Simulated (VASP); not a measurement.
# CsOsF3 (Pm-3m) in VASP: single point with PBEsol

Aim: the single point of CsOsF3 with PBEsol.

Program: VASP 6.6.1. These are calculated values, not measurements. Logs are shortened: lines on timing, memory, paths and dates and some standing lists are left out, and cuts for length are marked.

## 1. The structure

It takes space group Pm-3m (No. 221, cubic). The conventional cell has a = 4.269 Å, b = 4.269 Å, c = 4.269 Å, α = 90.00°, β = 90.00°, γ = 90.00°. Cs (site symmetry m-3m) is surrounded by 12 F at 3.02 Å. Os (site symmetry m-3m) is surrounded by 6 F at 2.13 Å. F (site symmetry 4/mmm) has 2 Os at 2.13 Å as nearest neighbours.

The cell was built by a generator and needn't be a form met in nature.

## 2. Single point, PBEsol

Contents of INCAR:

```
SYSTEM = CsOsF3
PREC = Accurate
ENCUT = 520
EDIFF = 1E-7
ISMEAR = 0
SIGMA = 0.08
LREAL = .False.
LASPH = .True.
NELM = 80
ALGO = Normal
ISIF = 2
LWAVE = .False.
LCHARG = .False.
GGA = PS
NBANDS = 27
```

Contents of KPOINTS:

```
regular mesh
0
Gamma
  6 6 6
  0 0 0
```

Contents of POSCAR:

```
CsOsF3
1.0
    0.0000000000     -4.2687964400      0.0000000000
    0.0000000000      0.0000000000      4.2687964400
   -4.2687964400      0.0000000000      0.0000000000
Cs Os F
1 1 3
Direct
    0.0000000000      0.0000000000      0.0000000000
    0.5000000000      0.5000000000      0.5000000000
    0.5000000000      0.5000000000      0.0000000000
    0.5000000000      0.0000000000      0.5000000000
    0.0000000000      0.5000000000      0.5000000000
```

Potentials or basis: VASP PAW PBE potentials, release 64 (Cs_sv, Os, F).

The run is started by

```sh
$ cat potpaw_PBE.64/Cs_sv/POTCAR potpaw_PBE.64/Os/POTCAR potpaw_PBE.64/F/POTCAR > POTCAR
$ mpirun -np 1 vasp_std > vasp.out
```

OUTCAR:

```text
SYSTEM = CsOsF3
   PREC = Accurate
   ENCUT = 520
   EDIFF = 1E-7
   ISMEAR = 0
   LREAL = .False.
   LASPH = .True.
   NELM = 80
   ISIF = 2
   GGA = PS

 ion  position               nearest neighbor table
   1  0.000  0.000  0.000-
   2  0.500  0.500  0.500-   3 2.13   4 2.13   5 2.13   3 2.13   4 2.13   5 2.13
   3  0.500  0.500  0.000-   2 2.13   2 2.13
   4  0.500  0.000  0.500-   2 2.13   2 2.13
   5  0.000  0.500  0.500-   2 2.13   2 2.13

  LATTYP: Found a simple cubic cell.
 ALAT       =     4.2687964400

  Lattice vectors:

 A1 = (   0.0000000000,  -4.2687964400,   0.0000000000)
 A2 = (   0.0000000000,   0.0000000000,   4.2687964400)
 A3 = (  -4.2687964400,   0.0000000000,   0.0000000000)

Analysis of symmetry for initial positions (statically):
=====================================================================
 Subroutine PRICEL returns:
 Original cell was already a primitive cell.

 Routine SETGRP: Setting up the symmetry group for a
 simple cubic supercell.

 Subroutine GETGRP returns: Found 48 space group operations
 (whereof 48 operations were pure point group operations)
 out of a pool of 48 trial point group operations.

The static configuration has the point symmetry O_h .

Analysis of symmetry for dynamics (positions and initial velocities):
=====================================================================
 Subroutine PRICEL returns:
 Original cell was already a primitive cell.

 Routine SETGRP: Setting up the symmetry group for a
 simple cubic supercell.

 Subroutine GETGRP returns: Found 48 space group operations
 (whereof 48 operations were pure point group operations)
 out of a pool of 48 trial point group operations.

The dynamic configuration has the point symmetry O_h .

 Subroutine INISYM returns: Found 48 space group operations
 (whereof 48 operations are pure point group operations),
 and found     1 'primitive' translations

----------------------------------------------------------------------------------------

                                     Primitive cell

  volume of cell :      77.7887

  direct lattice vectors                    reciprocal lattice vectors
     0.000000000 -4.268796440  0.000000000     0.000000000 -0.234258066  0.000000000
     0.000000000  0.000000000  4.268796440     0.000000000  0.000000000  0.234258066
    -4.268796440  0.000000000  0.000000000    -0.234258066  0.000000000  0.000000000

  length of vectors
     4.268796440  4.268796440  4.268796440     0.234258066  0.234258066  0.234258066

  position of ions in fractional coordinates (direct lattice)
     0.000000000  0.000000000  0.000000000
     0.500000000  0.500000000  0.500000000
     0.500000000  0.500000000  0.000000000
     0.500000000  0.000000000  0.500000000
     0.000000000  0.500000000  0.500000000

  ion indices of the primitive-cell ions
   primitive index   ion index
                 1           1
                 2           2
                 3           3
                 4           4
                 5           5

----------------------------------------------------------------------------------------

 KPOINTS: regular mesh

Automatic generation of k-mesh.
 Grid dimensions read from file:
 generate k-points for:    6    6    6

 Generating k-lattice:

  Cartesian coordinates                     Fractional coordinates (reciprocal lattice)
     0.000000000 -0.039043011  0.000000000     0.166666667  0.000000000  0.000000000
     0.000000000  0.000000000  0.039043011     0.000000000  0.166666667  0.000000000
    -0.039043011  0.000000000  0.000000000     0.000000000  0.000000000  0.166666667

  Length of vectors
     0.039043011  0.039043011  0.039043011

  Shift w.r.t. Gamma in fractional coordinates (k-lattice)
     0.000000000  0.000000000  0.000000000

 Subroutine IBZKPT returns following result:
 ===========================================

 Found     20 irreducible k-points:

 Following reciprocal coordinates:
            Coordinates               Weight
  0.000000  0.000000  0.000000      1.000000
  0.166667  0.000000  0.000000      6.000000
  0.333333  0.000000  0.000000      6.000000
  0.500000  0.000000  0.000000      3.000000
  0.166667  0.166667  0.000000     12.000000
  0.333333  0.166667  0.000000     24.000000
[... 12 lines left out ...]
  0.500000  0.500000  0.333333      6.000000
  0.500000  0.500000  0.500000      1.000000
   k-points           NKPTS =     20   k-points in BZ     NKDIM =     20   number of bands    NBANDS=     27
   number of dos      NEDOS =    301   number of ions     NIONS =      5
   total plane-waves  NPLWV =  32768
   dimension x,y,z NGX =    32 NGY =   32 NGZ =   32
   dimension x,y,z NGXF=    64 NGYF=   64 NGZF=   64
   ions per type =               1   1   3
   NGX,Y,Z   is equivalent  to a cutoff of  12.46, 12.46, 12.46 a.u.
   NGXF,Y,Z  is equivalent  to a cutoff of  24.92, 24.92, 24.92 a.u.
 SYSTEM =  CsOsF3
   PREC   = accura    normal or accurate (medium, high low for compatibility)
   ISTART =      0    job   : 0-new  1-cont  2-samecut
   ICHARG =      2    charge: 1-file 2-atom 10-const
   ISPIN  =      1    spin polarized calculation?
   LNONCOLLINEAR =      F non collinear calculations
   LSORBIT =      F    spin-orbit coupling
   LASPH  =      T    aspherical Exc in radial PAW
   ENCUT  =  520.0 eV  38.22 Ry    6.18 a.u.   7.94  7.94  7.94*2*pi/ulx,y,z
   NELM   =     80;   NELMIN=  2; NELMDL= -5     # of ELM steps
   EDIFF  = 0.1E-06   stopping-criterion for ELM
   LREAL  =      F    real-space projection
   EDIFFG = 0.1E-05   stopping-criterion for IOM
   NSW    =      0    number of steps for IOM
   IBRION =     -1    ionic relax: 0-MD 1-quasi-New 2-CG
   NFREE  =      0    steps in history (QN), initial steepest desc. (CG)
   ISIF   =      2    stress and relaxation
   ISYM   =      2    0-nonsym 1-usesym 2-fastsym
   POTIM  = 0.5000    time-step for ionic-motion
   TEBEG  =    0.0;   TEEND  =   0.0 temperature during run
   PSTRESS=    0.0 pullay stress
   NELECT =      38.0000    total number of electrons
   NUPDOWN=      -1.0000    fix difference up-down
   EMIN   =  10.00;   EMAX   =-10.00  energy-range for DOS
   EFERMI =   0.00;   METHOD = LEGACY
   ISMEAR =     0;   SIGMA  =   0.08  broadening in eV -4-tet -1-fermi 0-gaus
   EFERMI_NEDOS =   21; number of points for ismear=-14 and -15
   IALGO  =     38    algorithm
   IMIX   =      4    mixing-type and parameters
     AMIX     =   0.40;   BMIX     =  1.00
     AMIX_MAG =   1.60;   BMIX_MAG =  1.00
  volume/ion in A,a.u.               =      15.56       104.99
  Fermi-wavevector in a.u.,A,eV,Ry     =   1.289329  2.436479 22.617924  1.662371
  Thomas-Fermi vector in A             =   2.421229
   LORBIT       =      0    0 simple, 1 ext, 2 COOP (PROOUT), +10 PAW based schemes
   GGA     = PS    functional components
   LHFCALC =     F    Hartree Fock is set to
   AEXX    =    0.0000 exact exchange contribution
   IVDW    =     0    specifies the selected vdW correction
   LEPSILON=     F    determine dielectric tensor
   LRPA    =     F    only Hartree local field effects (RPA)
 non-spin polarized calculation
 Gauss-broadening in eV      SIGMA  =   0.08
  energy-cutoff  :      520.00
  volume of cell :       77.79
 maximum number of plane-waves:      2176
 NGX is ok and might be reduce to    32
   NGX = 15   NGY = 15   NGZ = 15

 number of electron      37.9999961 magnetization

 Free energy of the ion-electron system (eV)
  ---------------------------------------------------
  ext. energy  EPLUGINS =         0.00000000
  ---------------------------------------------------
  free energy    TOTEN  =       -25.09762848 eV

  energy without entropy =      -25.08602895  energy(sigma->0) =      -25.09182871

 E-fermi :   4.2937     XC(G=0): -10.7152

 val. band max:        4.2398786743   @ k =   0.5000   0.3333   0.3333
 cond. band min:       4.3046996728   @ k =   0.1667   0.1667   0.0000
 fundamental gap:      0.0648209985
 Fermi energy:         4.2937214892

 k-point     1 :       0.0000    0.0000    0.0000
  band No.  band energies     occupation
      1     -21.2134      2.00000
      2     -20.7728      2.00000
      3     -20.7728      2.00000
      4     -17.3080      2.00000
      5      -4.8919      2.00000
      6      -4.8919      2.00000
[... 19 lines left out ...]
     26      11.7531      0.00000
     27      11.7531      0.00000

 k-point     2 :       0.1667    0.0000    0.0000
  band No.  band energies     occupation
      1     -21.1666      2.00000
      2     -20.7710      2.00000
      3     -20.7601      2.00000
      4     -17.3249      2.00000
      5      -4.8915      2.00000
      6      -4.8153      2.00000
[... 19 lines left out ...]
     26      11.4350      0.00000
     27      11.6298      0.00000

 k-point     3 :       0.3333    0.0000    0.0000
  band No.  band energies     occupation
      1     -21.0691      2.00000
      2     -20.7692      2.00000
      3     -20.7371      2.00000
      4     -17.3586      2.00000
      5      -4.9816      2.00000
      6      -4.6312      2.00000
[... 19 lines left out ...]
     26      10.9389      0.00000
     27      11.3920      0.00000

 k-point     4 :       0.5000    0.0000    0.0000
  band No.  band energies     occupation
      1     -21.0179      2.00000
      2     -20.7681      2.00000
      3     -20.7274      2.00000
      4     -17.3754      2.00000
      5      -5.1285      2.00000
      6      -4.5128      2.00000
[... 19 lines left out ...]
     26      10.7208      0.00000
     27      11.2771      0.00000
[... 396 lines left out ...]
      4     -17.3528      2.00000
      5      -5.4808      2.00000
      6      -5.4544      2.00000
[... 19 lines left out ...]
     26      11.5554      0.00000
     27      12.2521      0.00000

 k-point    19 :       0.5000    0.5000    0.3333
  band No.  band energies     occupation
      1     -20.7359      2.00000
      2     -20.6864      2.00000
      3     -20.6864      2.00000
      4     -17.3414      2.00000
      5      -5.5783      2.00000
      6      -5.5783      2.00000
[... 19 lines left out ...]
     26      11.8134      0.00000
     27      13.4665      0.00000

 k-point    20 :       0.5000    0.5000    0.5000
  band No.  band energies     occupation
      1     -20.6846      2.00000
      2     -20.6846      2.00000
      3     -20.6846      2.00000
      4     -17.3247      2.00000
      5      -5.7172      2.00000
      6      -5.7172      2.00000
[... 19 lines left out ...]
     26      13.3884      0.00000
     27      13.3884      0.00000

------------------------ aborting loop because EDIFF is reached ----------------------------------------

  FORCE on cell =-STRESS in cart. coord.  units (eV):
  Direction    XX          YY          ZZ          XY          YZ          ZX
  --------------------------------------------------------------------------------------
  -------------------------------------------------------------------------------------
  Total        0.2837238      0.2837238      0.2837238      0.0000000     -0.0000000     -0.0000000
  in kB        5.8437289      5.8437289      5.8437289      0.0000000     -0.0000000     -0.0000000
  external PRESSURE =       5.8437289 kB  Pullay stress =       0.0000000 kB

 VOLUME and BASIS-vectors are now :
 -----------------------------------------------------------------------------
  energy-cutoff  :      520.00
  volume of cell :       77.79
      direct lattice vectors                 reciprocal lattice vectors
     0.000000000 -4.268796440  0.000000000     0.000000000 -0.234258066  0.000000000
     0.000000000  0.000000000  4.268796440     0.000000000  0.000000000  0.234258066
    -4.268796440  0.000000000  0.000000000    -0.234258066  0.000000000  0.000000000

 POSITION                                       TOTAL-FORCE (eV/Angst)
 -----------------------------------------------------------------------------------
      0.00000      0.00000      0.00000         0.000000      0.000000      0.000000
     -2.13440     -2.13440      2.13440         0.000000      0.000000      0.000000
      0.00000     -2.13440      2.13440         0.000000      0.000000      0.000000
     -2.13440     -2.13440      0.00000         0.000000      0.000000      0.000000
     -2.13440      0.00000      2.13440         0.000000      0.000000      0.000000
 -----------------------------------------------------------------------------------
    total drift:                                0.000000     -0.000000     -0.000000

  FREE ENERGIE OF THE ION-ELECTRON SYSTEM (eV)
  ---------------------------------------------------
  free  energy   TOTEN  =       -25.0976284757 eV

  energy  without entropy=      -25.0860289453  energy(sigma->0) =      -25.09182871
```

It took 26 s on 1 thread of Intel Xeon Platinum 8375C at 2.90GHz (Ice Lake), shared host; peak memory 0.19 GiB.

Results:

```yaml
Free_energy: -25.0976 eV
Pressure: 0.6 GPa
Band_gap_on_the_k_mesh: none (metal or under the smearing width)
```

Caveat: the PAW data sets were made with another functional, which shifts forces and pressure a little. Spin-orbit coupling is left out, which matters for the levels of Cs, Os.
